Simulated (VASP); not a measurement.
A static VASP calculation (fixed ions and cell, as intended) is set up with these files.

### INCAR
```
SYSTEM = SrO
PREC = Accurate
ENCUT = 520
EDIFF = 1E-6
NELM = 100
ALGO = Normal
LREAL = .FALSE.
LASPH = .TRUE.
ISMEAR = 2
SIGMA = 0.5
GGA = PE
LMAXMIX = 4
LWAVE = .FALSE.
LCHARG = .FALSE.
ISIF = 2
```

File KPOINTS:
```
Automatic mesh
0
Gamma
7 7 7
0 0 0
```

File POSCAR:
```
SrO
1
    0.0000000000     2.6316000000     2.6316000000
    2.6316000000     0.0000000000     2.6316000000
    2.6316000000     2.6316000000     0.0000000000
Sr O
1 1
Direct
  0.0000000000   0.0000000000   0.0000000000
  0.5000000000   0.5000000000   0.5000000000
```

POTCAR, in this order: Sr_sv O (PBE.64 set). Program: vasp_std.

The resulting files:

**standard output**
```
 POSCAR found type information on POSCAR SrO
 POSCAR found :  2 types and       2 ions
 Reading from existing POTCAR
 Reading from existing POTCAR
 LDA part: xc-table for (Slater+PW92), standard interpolation
 POSCAR, INCAR and KPOINTS ok, starting setup
 WAVECAR not read
 entering main loop
       N       E                     dE             d eps       ncg     rms          rms(c)
DAV:   1     0.730649444847E+02    0.73065E+02   -0.85399E+03   480   0.129E+03
DAV:   2    -0.108203915740E+02   -0.83885E+02   -0.76943E+02   696   0.244E+02
DAV:   3    -0.141279575913E+02   -0.33076E+01   -0.33150E+01   624   0.474E+01
DAV:   4    -0.142136313913E+02   -0.85674E-01   -0.85644E-01   680   0.674E+00
DAV:   5    -0.142149852117E+02   -0.13538E-02   -0.13538E-02   620   0.712E-01    0.148E+01
DAV:   6    -0.121703584902E+02    0.20446E+01   -0.10647E+01   552   0.237E+01    0.180E+01
DAV:   7    -0.120387742069E+02    0.13158E+00   -0.67360E-01   588   0.706E+00    0.102E+01
DAV:   8    -0.120310451230E+02    0.77291E-02   -0.14993E-01   500   0.431E+00    0.704E-01
DAV:   9    -0.120315521387E+02   -0.50702E-03   -0.13780E-02   656   0.979E-01    0.237E-01
DAV:  10    -0.120322742011E+02   -0.72206E-03   -0.11099E-03   520   0.338E-01    0.805E-02
DAV:  11    -0.120324203100E+02   -0.14611E-03   -0.22014E-04   568   0.129E-01    0.479E-02
DAV:  12    -0.120324351930E+02   -0.14883E-04   -0.24105E-05   556   0.493E-02    0.286E-02
DAV:  13    -0.120324345583E+02    0.63465E-06   -0.37378E-06   592   0.232E-02
   1 F= -.12032435E+02 E0= -.12044133E+02  d E =0.467934E-01
```

### OUTCAR
```
------------------------ aborting loop because EDIFF is reached ----------------------------------------
  FORCE on cell =-STRESS in cart. coord.  units (eV):
  Direction    XX          YY          ZZ          XY          YZ          ZX
  --------------------------------------------------------------------------------------
  Total       -0.6048169     -0.6048169     -0.6048169     -0.0000000      0.0000000      0.0000000
  in kB      -26.5855036    -26.5855036    -26.5855036     -0.0000000      0.0000000      0.0000000
  external PRESSURE =     -26.5855036 kB  Pullay stress =       0.0000000 kB
  volume of cell :       36.45
      direct lattice vectors                 reciprocal lattice vectors
     0.000000000  2.631600000  2.631600000    -0.189998480  0.189998480  0.189998480
     2.631600000  0.000000000  2.631600000     0.189998480 -0.189998480  0.189998480
     2.631600000  2.631600000  0.000000000     0.189998480  0.189998480 -0.189998480
  FREE ENERGIE OF THE ION-ELECTRON SYSTEM (eV)
  ---------------------------------------------------
  free  energy   TOTEN  =       -12.0324345583 eV

  energy  without entropy=      -12.0792279220  energy(sigma->0) =      -12.04413290
```
(Selected blocks of OUTCAR.)

Read input and log: which fault does this run have?
A) a metal was run with a tiny SIGMA on a coarse mesh
B) a hybrid functional was run with ALGO = VeryFast
C) Methfessel-Paxton smearing was used on a material with a gap
D) NSW = 0, so the ions never move

C, Methfessel-Paxton smearing was used on a material with a gap. The run ends without an error. Against the sound run, the energy per atom (σ→0) rises by 0.001 eV/atom; the pressure drops by 0.05 GPa; the band gap, if read from the occupations, comes out as zero instead of 3.38 eV. The gap has not really closed: the band energies hardly move, but the smearing leaves the top valence states with occupations other than 2, as in a metal.

To mend it, set ISMEAR = 0, set SIGMA = 0.05.

The mended run (PBE GGA, plane waves, VASP's PBE PAW potentials (set 64)) converges, and its OSZICAR ends with
```
   1 F= -.12045912E+02 E0= -.12045912E+02  d E =-.164765E-16
```

The compound is SrO in the rock salt structure. The cell was not relaxed at this level.
